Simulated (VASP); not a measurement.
Input for VASP

KPOINTS:
```
Automatic mesh
0
Gamma
5 8 5
0 0 0
```

POSCAR:
```
MoIr
1
    4.4458900000     0.0000000000     0.0000000000
    0.0000000000     2.7609300000     0.0000000000
    0.0000000000     0.0000000000     4.8210200000
Mo Ir
2 2
Direct
  0.2500000000   0.0000000000   0.8290900000
  0.7500000000   0.0000000000   0.1709100000
  0.2500000000   0.5000000000   0.3241400000
  0.7500000000   0.5000000000   0.6758600000
```

### INCAR
```
SYSTEM = MoIr
PREC = Accurate
ENCUT = 400
EDIFF = 1E-6
NELM = 100
ALGO = Normal
LREAL = .FALSE.
LASPH = .TRUE.
ISMEAR = 1
SIGMA = 0.1
GGA = PE
LMAXMIX = 6
LWAVE = .FALSE.
LCHARG = .FALSE.
ISIF = 2
ICHARG = 11
```

POTCAR, in this order: Mo_sv Ir (PBE.64 set). Program: vasp_std.

The resulting files:

File standard output:
```
 POSCAR found type information on POSCAR MoIr
 POSCAR found :  2 types and       4 ions
 Reading from existing POTCAR
 Reading from existing POTCAR
 LDA part: xc-table for (Slater+PW92), standard interpolation
 WARNING: stress and forces are not correct
 POSCAR, INCAR and KPOINTS ok, starting setup
 WAVECAR not read
 WARNING: CHGCAR is incomplete

 -----------------------------------------------------------------------------
|                                                                             |
|     EEEEEEE  RRRRRR   RRRRRR   OOOOOOO  RRRRRR      ###     ###     ###     |
|     E        R     R  R     R  O     O  R     R     ###     ###     ###     |
|     E        R     R  R     R  O     O  R     R     ###     ###     ###     |
|     EEEEE    RRRRRR   RRRRRR   O     O  RRRRRR       #       #       #      |
|     E        R   R    R   R    O     O  R   R                               |
|     E        R    R   R    R   O     O  R    R      ###     ###     ###     |
|     EEEEEEE  R     R  R     R  OOOOOOO  R     R     ###     ###     ###     |
|                                                                             |
|     ICHARG>10                                                               |
|                                                                             |
|       ---->  I REFUSE TO CONTINUE WITH THIS SICK JOB ... BYE!!! <----       |
|                                                                             |
 -----------------------------------------------------------------------------
```

Problem. Read input and log: which fault does this run have?
A) LEPSILON was set for a metal
B) SIGMA is far too large
C) POTIM is too large for the ionic optimiser
D) ICHARG = 11 asks for a fixed density, but there is no CHGCAR

Solution. D, ICHARG = 11 asks for a fixed density, but there is no CHGCAR. VASP stops with an error: ERROR: charge density could not be read from file CHGCAR for ICHARG>10 ----> I REFUSE TO CONTINUE WITH THIS SICK JOB ... BYE!!! <----

To mend it, run self-consistently first and keep its CHGCAR, or remove ICHARG. The plain static run on this cell (PBE GGA, plane waves, VASP's PBE PAW potentials (set 64)) converges, and its OSZICAR ends with
```
   1 F= -.40945315E+02 E0= -.40945268E+02  d E =-.139771E-03
```

The structure comes from a computed database's MoIr entry (Pmma); how it stands against other phases isn't given here. The cell was not relaxed at this level.
